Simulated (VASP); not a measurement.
These are PBE GGA, VASP's PBE PAW potentials (set 64) (plane waves; VASP) values and carry that method's errors.

The input files of a VASP run:

KPOINTS:
```
Regular mesh
0
gamma
 2 2 2
```

INCAR:
```
# general
SYSTEM  = EuS
PREC    = Accurate
ENCUT   = 400   # plane-wave cut-off (eV)
LREAL   = F   # projection in real space or not
LASPH   = T

# electronic loop
EDIFF   = 1E-6   # SCF stop (eV)
NELM    = 100   # most electronic steps
ALGO    = Normal   # blocked Davidson
LMAXMIX = 6

# smearing
ISMEAR  = 0
SIGMA   = 0.05   # width (eV)

# functional
GGA     = PE

# ions
ISIF    = 2

# output
LWAVE   = F
LCHARG  = F
```

### POSCAR
```
EuS
1
    0.0000000000     2.9850000000     2.9850000000
    2.9850000000     0.0000000000     2.9850000000
    2.9850000000     2.9850000000     0.0000000000
Eu S
1 1
Direct
  0.0000000000   0.0000000000   0.0000000000
  0.5000000000   0.5000000000   0.5000000000
```

POTCAR, in this order: Eu_2 S (PBE.64 set). Program: vasp_std.

The 4f electrons are frozen in the core of the lanthanide potential, so 4f levels, which can set the real gap, and their magnetism are missing. Gaps are read on the run's mesh, which can miss a band edge.

What does the run give for the energy per atom (σ→0), band gap (on the k-mesh)?

```yaml
energy per atom (σ→0): -5.063 eV/atom
band gap (on the k-mesh): 1.92 eV
```

OSZICAR:
```
...
DAV:   6    -0.101143291171E+02    0.46838E+00   -0.12377E+00    92   0.633E+00    0.926E+00
DAV:   7    -0.101180685459E+02   -0.37394E-02   -0.33635E-01   100   0.360E+00    0.387E+00
DAV:   8    -0.101260352802E+02   -0.79667E-02   -0.35814E-02    84   0.128E+00    0.296E-01
DAV:   9    -0.101264830648E+02   -0.44778E-03   -0.20310E-03    94   0.493E-01    0.136E-01
DAV:  10    -0.101268885087E+02   -0.40544E-03   -0.38377E-04    78   0.130E-01    0.278E-02
DAV:  11    -0.101269817319E+02   -0.93223E-04   -0.11021E-04    84   0.897E-02    0.169E-02
DAV:  12    -0.101269823666E+02   -0.63474E-06   -0.64377E-06   105   0.195E-02
   1 F= -.10126982E+02 E0= -.10126982E+02  d E =-.182972E-13
```

The compound is EuS in the rock salt structure. The cell was not relaxed at this level. The k-mesh is coarse (spacing up to 0.91 per Å, 2π included), so the numbers may not be converged in it. The run is one of a series of settings (KPOINTS 2×2×2 Γ-centred mesh against the base run), some of them coarse on purpose.
